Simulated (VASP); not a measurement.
# YC2 (P1) in VASP: single point with PBE

Aim: the single point of YC2 with PBE.

All numbers are computed with VASP 6.6.1; they aren't measurements. Logs are shortened: lines on timing, memory, paths and dates and some standing lists are left out, and cuts for length are marked.

## 1. The cell of the first run

The typed cell holds 3 atoms: a = 3.785 Å, b = 3.933 Å, c = 4.139 Å, α = 63.44°, β = 65.26°, γ = 92.27°.

## 2. Single point, PBE

Contents of POSCAR:

```
YC2
1.0
   -0.0766730000      3.7834130000      0.0494910000
    3.9319520000     -0.0766730000      0.0254120000
    1.9067450000      1.8126760000     -3.1946630000
Y C
1 2
Direct
    0.0071940000      0.0160000000      0.9899830000
    0.4168780000      0.4051710000      0.1766360000
    0.5962060000      0.5928900000      0.8150920000
```

Contents of INCAR.step1:

```
SYSTEM = YC2
PREC     = Accurate       ! precision mode
ENCUT    = 520            ! plane-wave cutoff, eV
EDIFF    = 1E-6           ! SCF threshold, eV
ISMEAR   = -1             ! smearing method
SIGMA    = 0.1            ! smearing width, eV
LREAL    = .False.        ! projectors in reciprocal space
LASPH    = .True.         ! aspherical terms in the spheres
NELM     = 120            ! most SCF steps
ALGO     = Normal         ! electronic algorithm
ISIF     = 2              ! what is computed and relaxed
LWAVE    = .False.        ! write WAVECAR
LCHARG   = .True.         ! write CHGCAR
LMAXMIX  = 4              ! l up to which the mixer works
GGA      = PE             ! functional
NBANDS   = 16             ! bands
GGA_COMPAT= .False.      
NEDOS    = 2001           ! points of the DOS
LORBIT   = 11             ! projections on sites
```

Contents of KPOINTS.step1:

```
Automatic mesh
0
Gamma
  5 5 6
  0 0.5 0
```

Contents of INCAR.step2:

```
SYSTEM = YC2
PREC     = Accurate       ! precision mode
ENCUT    = 520            ! plane-wave cutoff, eV
EDIFF    = 1E-6           ! SCF threshold, eV
ISMEAR   = -5             ! smearing method
SIGMA    = 0.1            ! smearing width, eV
LREAL    = .False.        ! projectors in reciprocal space
LASPH    = .True.         ! aspherical terms in the spheres
NELM     = 120            ! most SCF steps
ALGO     = Normal         ! electronic algorithm
ISIF     = 2              ! what is computed and relaxed
LWAVE    = .False.        ! write WAVECAR
LCHARG   = .False.        ! write CHGCAR
LMAXMIX  = 4              ! l up to which the mixer works
GGA      = PE             ! functional
LORBIT   = 11             ! projections on sites
NBANDS   = 16             ! bands
NEDOS    = 2001           ! points of the DOS
ICHARG   = 11             ! starting density
GGA_COMPAT= .False.
```

Contents of KPOINTS.step2:

```
regular mesh
0
Gamma
  8 8 9
  0 0 0
```

Potentials or basis: VASP PAW PBE potentials, release 64 (Y_sv, C).

Launch:

```console
> cat potpaw_PBE.64/Y_sv/POTCAR potpaw_PBE.64/C/POTCAR > POTCAR
> cp INCAR.step1 INCAR
> cp KPOINTS.step1 KPOINTS
> mpirun -np 1 vasp_std > vasp.out
> cp INCAR.step2 INCAR
> cp KPOINTS.step2 KPOINTS
> mpirun -np 1 vasp_std > vasp.out
```

OUTCAR:

```text
SYSTEM = YC2
   PREC = Accurate
   ENCUT = 520
   EDIFF = 1E-6
   ISMEAR = -5
   LREAL = .False.
   LASPH = .True.
   NELM = 120
   ISIF = 2
   GGA = PE
   LORBIT = 11
   ICHARG = 11

 ion  position               nearest neighbor table
   1  0.007  0.016  0.990-   2 2.63   3 2.67   2 2.69   3 2.72   3 2.74   2 2.80   2 2.80   3 2.80
                             3 2.88   2 2.90
   2  0.417  0.405  0.177-   3 1.17   1 2.63   1 2.69   1 2.80   1 2.80   1 2.90
   3  0.596  0.593  0.815-   2 1.17   1 2.67   1 2.72   1 2.74   1 2.80   1 2.88

  LATTYP: Found a triclinic cell.
 ALAT       =     3.9327815918
 B/A-ratio  =     1.3600325248
 C/A-ratio  =     1.0889975620
 COS(alpha) =     0.0043052994
 COS(beta)  =     0.4670924032
 COS(gamma) =     0.7072140770

  Lattice vectors:

 A1 = (  -3.9319520000,   0.0766730000,  -0.0254120000)
 A2 = (  -3.8552790000,  -3.7067400000,  -0.0749030000)
 A3 = (  -1.9834180000,   1.9707370000,   3.2441540000)

Analysis of symmetry for initial positions (statically):
=====================================================================
 Subroutine PRICEL returns:
 Original cell was already a primitive cell.

 Routine SETGRP: Setting up the symmetry group for a
 triclinic supercell.

 Subroutine GETGRP returns: Found  1 space group operations
 (whereof  1 operations were pure point group operations)
 out of a pool of  2 trial point group operations.

The static configuration has the point symmetry C_1 .

Analysis of symmetry for dynamics (positions and initial velocities):
=====================================================================
 Subroutine PRICEL returns:
 Original cell was already a primitive cell.

 Routine SETGRP: Setting up the symmetry group for a
 triclinic supercell.

 Subroutine GETGRP returns: Found  1 space group operations
 (whereof  1 operations were pure point group operations)
 out of a pool of  2 trial point group operations.

The dynamic configuration has the point symmetry C_1 .

 Subroutine INISYM returns: Found  1 space group operations
 (whereof  1 operations are pure point group operations),
 and found     1 'primitive' translations

----------------------------------------------------------------------------------------

                                     Primitive cell

  volume of cell :      48.0525

  direct lattice vectors                    reciprocal lattice vectors
    -0.076673000  3.783413000  0.049491000     0.004138821  0.262415455  0.151366787
     3.931952000 -0.076673000  0.025412000     0.253398750  0.003133608  0.153019901
     1.906745000  1.812676000 -3.194663000     0.002079782  0.004090207 -0.309459923

  length of vectors
     3.784513448  3.932781592  4.138519356     0.302970139  0.296033505  0.309493940

  position of ions in fractional coordinates (direct lattice)
     0.007194000  0.016000000  0.989983000
     0.416878000  0.405171000  0.176636000
     0.596206000  0.592890000  0.815092000

  ion indices of the primitive-cell ions
   primitive index   ion index
                 1           1
                 2           2
                 3           3

----------------------------------------------------------------------------------------

 KPOINTS: regular mesh

Automatic generation of k-mesh.
 Grid dimensions read from file:
 generate k-points for:    8    8    9

 Generating k-lattice:

  Cartesian coordinates                     Fractional coordinates (reciprocal lattice)
     0.000517353  0.032801932  0.018920848     0.125000000 -0.000000000  0.000000000
     0.031674844  0.000391701  0.019127488    -0.000000000  0.125000000  0.000000000
     0.000231087  0.000454467 -0.034384436     0.000000000  0.000000000  0.111111111

  Length of vectors
     0.037871267  0.037004188  0.034388216

  Shift w.r.t. Gamma in fractional coordinates (k-lattice)
     0.000000000  0.000000000  0.000000000

 TETIRR: Found   1728 inequivalent tetrahedra from     3456

 Subroutine IBZKPT returns following result:
 ===========================================

 Found    290 irreducible k-points:

 Following reciprocal coordinates:
            Coordinates               Weight
  0.000000  0.000000  0.000000      1.000000
  0.125000  0.000000 -0.000000      2.000000
  0.250000  0.000000 -0.000000      2.000000
  0.375000 -0.000000 -0.000000      2.000000
  0.500000  0.000000 -0.000000      1.000000
 -0.000000  0.125000 -0.000000      2.000000
[... 16 lines left out ...]
  0.125000  0.375000 -0.000000      2.000000
  0.250000  0.375000 -0.000000      2.000000
 [... further k-points ...]
   k-points           NKPTS =    290   k-points in BZ     NKDIM =    290   number of bands    NBANDS=     16
   number of dos      NEDOS =   2001   number of ions     NIONS =      3
   total plane-waves  NPLWV =  26880
   dimension x,y,z NGX =    28 NGY =   30 NGZ =   32
   dimension x,y,z NGXF=    56 NGYF=   60 NGZF=   64
   ions per type =               1   2
   NGX,Y,Z   is equivalent  to a cutoff of  12.30, 12.68, 12.85 a.u.
   NGXF,Y,Z  is equivalent  to a cutoff of  24.60, 25.36, 25.71 a.u.
 SYSTEM =  YC2
   PREC   = accura    normal or accurate (medium, high low for compatibility)
   ISTART =      0    job   : 0-new  1-cont  2-samecut
   ICHARG =     11    charge: 1-file 2-atom 10-const
   ISPIN  =      1    spin polarized calculation?
   LNONCOLLINEAR =      F non collinear calculations
   LSORBIT =      F    spin-orbit coupling
   LASPH  =      T    aspherical Exc in radial PAW
   ENCUT  =  520.0 eV  38.22 Ry    6.18 a.u.   7.04  7.31  7.69*2*pi/ulx,y,z
   NELM   =    120;   NELMIN=  2; NELMDL=  0     # of ELM steps
   EDIFF  = 0.1E-05   stopping-criterion for ELM
   LREAL  =      F    real-space projection
   EDIFFG = 0.1E-04   stopping-criterion for IOM
   NSW    =      0    number of steps for IOM
   IBRION =     -1    ionic relax: 0-MD 1-quasi-New 2-CG
   NFREE  =      0    steps in history (QN), initial steepest desc. (CG)
   ISIF   =      2    stress and relaxation
   ISYM   =      2    0-nonsym 1-usesym 2-fastsym
   POTIM  = 0.5000    time-step for ionic-motion
   TEBEG  =    0.0;   TEEND  =   0.0 temperature during run
   PSTRESS=    0.0 pullay stress
   NELECT =      19.0000    total number of electrons
   NUPDOWN=      -1.0000    fix difference up-down
   EMIN   =  10.00;   EMAX   =-10.00  energy-range for DOS
   EFERMI =   0.00;   METHOD = LEGACY
   ISMEAR =    -5;   SIGMA  =   0.10  broadening in eV -4-tet -1-fermi 0-gaus
   EFERMI_NEDOS =   21; number of points for ismear=-14 and -15
   IALGO  =     38    algorithm
   IMIX   =      4    mixing-type and parameters
     AMIX     =   0.40;   BMIX     =  1.00
     AMIX_MAG =   1.60;   BMIX_MAG =  1.00
  volume/ion in A,a.u.               =      16.02       108.09
  Fermi-wavevector in a.u.,A,eV,Ry     =   1.201584  2.270664 19.644141  1.443804
  Thomas-Fermi vector in A             =   2.337389
   LORBIT       =     11    0 simple, 1 ext, 2 COOP (PROOUT), +10 PAW based schemes
   GGA     = PE    functional components
   LHFCALC =     F    Hartree Fock is set to
   AEXX    =    0.0000 exact exchange contribution
   IVDW    =     0    specifies the selected vdW correction
   LEPSILON=     F    determine dielectric tensor
   LRPA    =     F    only Hartree local field effects (RPA)
 non-spin polarized calculation
 Fermi weights with tetrahedron method with Bloechl corrections
  energy-cutoff  :      520.00
  volume of cell :       48.05
 maximum number of plane-waves:      1313

 number of electron      19.0000000 magnetization

 Free energy of the ion-electron system (eV)
  ---------------------------------------------------
  ext. energy  EPLUGINS =         0.00000000
  ---------------------------------------------------
  free energy    TOTEN  =       -24.50324053 eV

  energy without entropy =      -24.50324053  energy(sigma->0) =      -24.50324053

 E-fermi :   4.5102     XC(G=0): -10.0227

 val. band max:        4.5518579691   @ k =   0.3750   0.3750   0.1111
 cond. band min:       4.4501096719   @ k =   0.2500  -0.2500   0.2222
 fundamental gap:     -0.1017482972
 Fermi energy:         4.5101919274

 k-point     1 :       0.0000    0.0000    0.0000
  band No.  band energies     occupation
      1     -39.1943      2.00000
      2     -19.1572      2.00000
      3     -19.1285      2.00000
      4     -18.9384      2.00000
      5     -11.8874      2.00000
      6      -1.3831      2.00000
[... 8 lines left out ...]
     15      11.1610      0.00000
     16      11.3415      0.00000

 k-point     2 :       0.1250    0.0000   -0.0000
  band No.  band energies     occupation
      1     -39.1920      2.00000
      2     -19.1812      2.00000
      3     -19.1424      2.00000
      4     -18.9454      2.00000
      5     -11.8135      2.00000
      6      -1.6436      2.00000
[... 8 lines left out ...]
     15      10.8540      0.00000
     16      10.9949      0.00000

 k-point     3 :       0.2500    0.0000   -0.0000
  band No.  band energies     occupation
      1     -39.1862      2.00000
      2     -19.2732      2.00000
      3     -19.1416      2.00000
      4     -18.9603      2.00000
      5     -11.6347      2.00000
      6      -2.1185      2.00000
[... 8 lines left out ...]
     15       9.5966      0.00000
     16      10.3667      0.00000
[... 362 lines left out ...]
 k-point    23 :       0.1250    0.3750   -0.0000
  band No.  band energies     occupation
      1     -39.1818      2.00000
      2     -19.3292      2.00000
      3     -19.1683      2.00000
      4     -18.9855      2.00000
      5     -11.4519      2.00000
      6      -2.6316      2.00000
[... 8 lines left out ...]
     15       9.0297      0.00000
     16       9.5040      0.00000

 k-point    24 :       0.2500    0.3750   -0.0000
  band No.  band energies     occupation
      1     -39.1773      2.00000
      2     -19.3039      2.00000
      3     -19.2424      2.00000
      4     -18.9877      2.00000
      5     -11.4886      2.00000
      6      -2.3388      2.00000
[... 8 lines left out ...]
     15       9.3030      0.00000
     16      10.0141      0.00000

 [... further k-points ...]

------------------------ aborting loop because EDIFF is reached ----------------------------------------

  FORCE on cell =-STRESS in cart. coord.  units (eV):
  Direction    XX          YY          ZZ          XY          YZ          ZX
  --------------------------------------------------------------------------------------
  -------------------------------------------------------------------------------------
  Total       -3.1840334     -2.4302527      8.6986369      0.5343629     -0.0434697      0.4608060
  in kB     -106.1627862    -81.0300554    290.0319855     17.8168515     -1.4493764     15.3643013
  external PRESSURE =      34.2797147 kB  Pullay stress =       0.0000000 kB

 VOLUME and BASIS-vectors are now :
 -----------------------------------------------------------------------------
  energy-cutoff  :      520.00
  volume of cell :       48.05
      direct lattice vectors                 reciprocal lattice vectors
    -0.076673000  3.783413000  0.049491000     0.004138821  0.262415455  0.151366787
     3.931952000 -0.076673000  0.025412000     0.253398750  0.003133608  0.153019901
     1.906745000  1.812676000 -3.194663000     0.002079782  0.004090207 -0.309459923

 POSITION                                       TOTAL-FORCE (eV/Angst)
 -----------------------------------------------------------------------------------
      1.95000      1.82051     -3.16190        -0.254053     -0.015774     -0.072689
      1.89795      1.86634     -0.53336        -0.193433     -0.153543    -12.109323
      3.83967      3.68773     -2.55937         0.447486      0.169317     12.182012
 -----------------------------------------------------------------------------------
    total drift:                               -0.002320      0.000871      0.000699

  FREE ENERGIE OF THE ION-ELECTRON SYSTEM (eV)
  ---------------------------------------------------
  free  energy   TOTEN  =       -24.5032405265 eV

  energy  without entropy=      -24.5032405265  energy(sigma->0) =      -24.50324053

 total charge

# of ion       s       p       d       f       tot
--------------------------------------------------
    1        2.122   6.241   0.871   0.043   9.277
    2        0.951   1.722   0.000   0.000   2.673
    3        0.949   1.722   0.000   0.000   2.671
--------------------------------------------------
tot          4.022   9.685   0.871   0.043  14.620
```

Wall time 3.2 min (1 thread of Intel Xeon (Emerald Rapids), shared host); peak memory 0.36 GiB.

Results:

- Valence electrons inside the program's atomic spheres: Y 9.28; C 2.67

Caveat: an odd number of electrons without spin polarisation forces a metal; a magnetic or distorted state may lie lower.
